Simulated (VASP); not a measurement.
A cell of TiN (rock salt) near equilibrium:

```yaml
crystal:
  lattice:
    - [0.00000, 2.12439, 2.12439]
    - [2.12439, 0.00000, 2.12439]
    - [2.12439, 2.12439, 0.00000]
  atoms:
    - { symbol: Ti, position: [0.00000, 0.00000, 0.00000] }
    - { symbol: N, position: [0.50000, 0.50000, 0.50000] }
```

Method: PBE GGA, VASP's PBE PAW potentials (set 64) (plane waves; VASP 6.6.1).

```tsv
run	ΔE (meV/atom)	σxx	σyy	σzz	largest shear component, with its sign (GPa)	largest force (eV/Å)
as it is	0.0	-0.03	-0.03	-0.03	0.00	0.000
after one change	18.3	13.77	13.77	13.77	0.00	0.000
```
Stress is in GPa, positive when the cell is compressed.

Q: Which change was made?
A) isotropic strain of -1.5 %
B) isotropic strain of +0.5 %
C) atom 1 (Ti) moved by 0.200 Å along y
D) isotropic strain of -1.0 %

A: A, isotropic strain of -1.5 %

The compound is TiN in the rock salt structure. The electron count is odd and the run is not spin-polarised, which forces a metal.
